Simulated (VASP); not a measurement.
Calculation: optB88-vdW, VASP's PBE PAW potentials (set 64) (plane waves; VASP 6.6.1).

Input for VASP

INCAR:
```
NELM = 100
NEDOS = 601
ALGO = Normal   # blocked Davidson
LORBIT = 11
LASPH = .True.   # aspherical one-centre terms
LWAVE = .False.
LCHARG = .True.
SYSTEM = Na2S
GGA = BO
PARAM1 = 0.1833333333
PARAM2 = 0.22
LREAL = .False.   # projection in real space or not
ENCUT = 520   # plane-wave cut-off (eV)
ISIF = 2
LUSE_VDW = .True.
EDIFF = 1E-7
PREC = Accurate
LEFG = .True.
AGGAC = 0.0
ISMEAR = -5
```

File KPOINTS:
```
Automatic mesh
0
Gamma
  7 7 7
0 0 0
```

**POSCAR**
```
Na2S
1
    0.0000000000     3.2613232805     3.2613232805
    3.2613232805     0.0000000000     3.2613232805
    3.2613232805     3.2613232805     0.0000000000
Na S
2 1
Direct
  0.2500000000   0.2500000000   0.2500000000
  0.7500000000   0.7500000000   0.7500000000
  0.0000000000   0.0000000000   0.0000000000
```

POTCAR, in this order: Na_pv S (PBE.64 set). Program: vasp_std.

The run wrote:

File OUTCAR:
```
 ion  position               nearest neighbor table
   1  0.250  0.250  0.250-
   2  0.750  0.750  0.750-
   3  0.000  0.000  0.000-
  LATTYP: Found a face centered cubic cell.
 ALAT       =     6.5226465610
 Subroutine PRICEL returns:
 Original cell was already a primitive cell.
 Subroutine GETGRP returns: Found 48 space group operations
The static configuration has the point symmetry O_h .
The dynamic configuration has the point symmetry O_h .
 Subroutine INISYM returns: Found 48 space group operations
 Subroutine IBZKPT returns following result:
 Found     20 irreducible k-points:

 Following reciprocal coordinates:
            Coordinates               Weight
  0.000000  0.000000  0.000000      1.000000
  0.142857  0.000000  0.000000      8.000000
  0.285714  0.000000  0.000000      8.000000
  0.428571  0.000000  0.000000      8.000000
  0.142857  0.142857  0.000000      6.000000
  0.285714  0.142857  0.000000     24.000000
  0.428571  0.142857  0.000000     24.000000
 -0.428571  0.142857  0.000000     24.000000
...
```

### OSZICAR
```
       N       E                     dE             d eps       ncg     rms          rms(c)
DAV:   1     0.146745630108E+03    0.14675E+03   -0.10608E+04   560   0.145E+03
DAV:   2     0.713665584219E+01   -0.13961E+03   -0.13783E+03   602   0.351E+02
DAV:   3    -0.501155477521E+01   -0.12148E+02   -0.12097E+02   716   0.100E+02
DAV:   4    -0.522990189625E+01   -0.21835E+00   -0.21823E+00   644   0.149E+01
DAV:   5    -0.523497494961E+01   -0.50731E-02   -0.50728E-02   752   0.223E+00    0.360E+00
DAV:   6    -0.435701103717E+01    0.87796E+00   -0.20332E+00   608   0.678E+00    0.284E+00
DAV:   7    -0.430323949253E+01    0.53772E-01   -0.24079E-01   626   0.258E+00    0.200E+00
DAV:   8    -0.430726437409E+01   -0.40249E-02   -0.19703E-02   560   0.145E+00    0.647E-01
DAV:   9    -0.430702472361E+01    0.23965E-03   -0.36458E-04   770   0.169E-01    0.512E-01
DAV:  10    -0.430794481839E+01   -0.92009E-03   -0.46625E-03   560   0.513E-01    0.286E-01
DAV:  11    -0.430780196635E+01    0.14285E-03   -0.30714E-04   656   0.170E-01    0.120E-01
DAV:  12    -0.430779298345E+01    0.89829E-05   -0.43762E-05   578   0.720E-02    0.208E-02
DAV:  13    -0.430779110161E+01    0.18818E-05   -0.95751E-06   628   0.279E-02    0.107E-02
DAV:  14    -0.430779091987E+01    0.18174E-06   -0.18925E-06   656   0.878E-03    0.400E-03
DAV:  15    -0.430779089570E+01    0.24170E-07   -0.85429E-08   484   0.251E-03
   1 F= -.43077909E+01 E0= -.43077909E+01  d E =0.000000E+00
```

OUTCAR:
```
------------------------ aborting loop because EDIFF is reached ----------------------------------------
  FORCE on cell =-STRESS in cart. coord.  units (eV):
  Direction    XX          YY          ZZ          XY          YZ          ZX
  --------------------------------------------------------------------------------------
  Total       -0.0520525     -0.0520525     -0.0520525      0.0000000     -0.0000000     -0.0000000
  in kB       -1.2020997     -1.2020997     -1.2020997      0.0000000     -0.0000000     -0.0000000
  external PRESSURE =      -1.2020997 kB  Pullay stress =       0.0000000 kB
  volume of cell :       69.38
      direct lattice vectors                 reciprocal lattice vectors
     0.000000000  3.261323281  3.261323281    -0.153312002  0.153312002  0.153312002
     3.261323281  0.000000000  3.261323281     0.153312002 -0.153312002  0.153312002
     3.261323281  3.261323281  0.000000000     0.153312002  0.153312002 -0.153312002
 POSITION                                       TOTAL-FORCE (eV/Angst)
 -----------------------------------------------------------------------------------
      1.63066      1.63066      1.63066        -0.000000     -0.000000     -0.000000
      4.89198      4.89198      4.89198         0.000000      0.000000      0.000000
      0.00000      0.00000      0.00000        -0.000000     -0.000000      0.000000
 -----------------------------------------------------------------------------------
    total drift:                                0.000000      0.000000      0.000000
  FREE ENERGIE OF THE ION-ELECTRON SYSTEM (eV)
  ---------------------------------------------------
  free  energy   TOTEN  =        -4.3077908957 eV

  energy  without entropy=       -4.3077908957  energy(sigma->0) =       -4.30779090

 total charge

# of ion       s       p       d       tot
------------------------------------------
    1        0.067   5.989   0.000   6.057
    2        0.067   5.989   0.000   6.057
    3        1.318   2.438   0.000   3.756
--------------------------------------------------
tot          1.453  14.417   0.000  15.869

 Electric field gradients after diagonalization (V/A^2)
 (convention: |V_zz| > |V_xx| > |V_yy|)
----------------------------------------------------------------------
 ion       V_xx      V_yy      V_zz     asymmetry (V_yy - V_xx)/ V_zz
----------------------------------------------------------------------
   1      -0.003    -0.003     0.006       0.000
   2      -0.003    -0.003     0.006       0.000
   3       0.000     0.000    -0.000       0.000
```
(Selected blocks of OUTCAR.)

### OUTCAR
```
 val. band max:        0.0977786490   @ k =   0.0000   0.0000   0.0000

 cond. band min:       2.5912241315   @ k =   0.0000   0.0000   0.0000


 Fermi energy:         0.1043295559

 k-point     1 :       0.0000    0.0000    0.0000
  band No.  band energies     occupation
      1     -22.3846      2.00000
      2     -22.3846      2.00000
      3     -22.3846      2.00000
      4     -22.3311      2.00000
      5     -22.3311      2.00000
      6     -22.3311      2.00000
      7     -10.0514      2.00000
      8       0.0978      2.00000
      9       0.0978      2.00000
     10       0.0978      2.00000
     11       2.5912      0.00000
     12       7.8873      0.00000
     13       7.8873      0.00000
     14       7.8873      0.00000

 k-point     2 :       0.1429    0.0000    0.0000
  band No.  band energies     occupation
      1     -22.3829      2.00000
      2     -22.3821      2.00000
      3     -22.3821      2.00000
      4     -22.3351      2.00000
      5     -22.3339      2.00000
      6     -22.3339      2.00000
      7     -10.0062      2.00000
      8      -0.3666      2.00000
      9       0.0720      2.00000
     10       0.0720      2.00000
     11       3.1912      0.00000
     12       7.5927      0.00000
     13       7.9853      0.00000
     14       7.9853      0.00000

 k-point     3 :       0.2857    0.0000    0.0000
  band No.  band energies     occupation
      1     -22.3778      2.00000
      2     -22.3751      2.00000
      3     -22.3751      2.00000
      4     -22.3453      2.00000
      5     -22.3417      2.00000
      6     -22.3417      2.00000
      7      -9.9018      2.00000
      8      -1.0719      2.00000
      9       0.0162      2.00000
     10       0.0162      2.00000
     11       4.1878      0.00000
     12       7.0463      0.00000
     13       7.6544      0.00000
     14       7.6544      0.00000

 k-point     4 :       0.4286    0.0000    0.0000
  band No.  band energies     occupation
...
```

The compound is Na2S in the antifluorite structure. It was relaxed first.
